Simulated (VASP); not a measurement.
**GaF: relaxation of the atoms with RPBE**

The system is GaF.

```
CELL_PARAMETERS angstrom
0.00000 2.57696 2.57696
2.57696 0.00000 2.57696
2.57696 2.57696 0.00000
ATOMIC_POSITIONS crystal
Ga 0.25000 0.25000 0.25000
F 0.00000 0.00000 0.00000
```

The cell was built by a generator and needn't be a form met in nature.

* Program: VASP 6.6.1
* Task: relaxation of the atoms
* Functional: RPBE
* Potentials or basis: VASP PAW PBE potentials, release 64 (Ga_d, F)
* Cutoff: 520 eV
* k mesh: 9 × 9 × 9
* Occupations: gaussian, width 0.05 eV
* Spin: no spin polarisation
* Further INCAR settings: ALGO = Normal; EDIFF = 1e-06; IBRION = 2; EDIFFG = -0.01; NSW = 40

The pressure after relaxing is 17.4 GPa and the band gap on the k mesh is 1.03 eV, direct.

Final structure:
```cif
data_structure
_symmetry_space_group_name_H-M 'P 1'
_symmetry_Int_Tables_number 1
_cell_length_a 3.6444
_cell_length_b 3.6444
_cell_length_c 3.6444
_cell_angle_alpha 60.000
_cell_angle_beta 60.000
_cell_angle_gamma 60.000
_cell_volume 34.23
loop_
_atom_site_label
_atom_site_type_symbol
_atom_site_fract_x
_atom_site_fract_y
_atom_site_fract_z
_atom_site_occupancy
Ga1 Ga 0.25000 0.25000 0.25000 1
F1 F 0.00000 0.00000 0.00000 1
```

Levels at points of the mesh, in eV from the valence-band top:
```tsv
k point	band 6	band 7	band 8	band 9	band 10	band 11	band 12	band 13	band 14
(0.00, 0.00, 0.00)	-14.46	-5.60	-5.60	-5.60	-5.35	6.70	6.70	6.70	11.42
```

Wall time 15 s on 1 thread of Intel(R) Xeon(R) Platinum 8375C CPU @ 2.90GHz (Ice Lake), on a shared host, peak memory 0.16 GiB.

Caveat: the relaxation stopped at its first step, so nothing moved; the PAW data sets were made with another functional, which shifts forces and pressure a little; an odd mesh through Γ misses points on the zone boundary, where band edges often lie.
